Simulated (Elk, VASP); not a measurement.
A VASP calculation is set up with these files.

**POSCAR**
```
LuIr2
1
    0.0000000000     3.6889360000     3.6889360000
    3.6889360000     0.0000000000     3.6889360000
    3.6889360000     3.6889360000     0.0000000000
Lu Ir
2 4
Direct
  0.7500000000   0.7500000000   0.7500000000
  0.5000000000   0.5000000000   0.5000000000
  0.1250000000   0.6250000000   0.1250000000
  0.1250000000   0.1250000000   0.1250000000
  0.6250000000   0.1250000000   0.1250000000
  0.1250000000   0.1250000000   0.6250000000
```

### KPOINTS
```
Automatic mesh
0
G
6 6 6
0 0 0
```

### INCAR
```
ALGO = Normal
EDIFF = 1E-6
ENCUT = 300
GGA = PS
ISIF = 2
ISMEAR = -1
LASPH = T
LCHARG = F
LMAXMIX = 6
LREAL = F
LWAVE = F
NELM = 100
PREC = Accurate
SIGMA = 0.136
SYSTEM = LuIr2
```

POTCAR, in this order: Lu_3 Ir (PBE.64 set). Program: vasp_std.

Write an input for Elk that does the same calculation.

One input that does it (PBEsol, all-electron FP-LAPW, Elk's shipped species files, APW+lo basis with extra local orbitals):
```
tasks
  0

xctype
  22

rgkmax
  7.5

gmaxvr
  14.0

nxlo
  2

lorbcnd
  .true.

rmtscf
  0.83

lmaxi
  3

swidth
  0.00499791

maxscl
  100

avec
    0.0000000000    6.9710787313    6.9710787313
    6.9710787313    0.0000000000    6.9710787313
    6.9710787313    6.9710787313    0.0000000000

sppath
  './'

atoms
  2
  'Lu.in'
  2
  0.7500000000  0.7500000000  0.7500000000    0.0 0.0 0.0
  0.5000000000  0.5000000000  0.5000000000    0.0 0.0 0.0
  'Ir.in'
  4
  0.1250000000  0.6250000000  0.1250000000    0.0 0.0 0.0
  0.1250000000  0.1250000000  0.1250000000    0.0 0.0 0.0
  0.6250000000  0.1250000000  0.1250000000    0.0 0.0 0.0
  0.1250000000  0.1250000000  0.6250000000    0.0 0.0 0.0

ngridk
  6 6 6
```
The two runs describe the same crystal, functional and task. Each code takes its own potentials, basis and convergence tests.

VASP also gives the stress here, which the Elk input doesn't ask for.

The structure comes from a computed database's LuIr2 entry (Fd-3m); how it stands against other phases isn't given here. The cell was not relaxed at this level, and it may have been scaled.
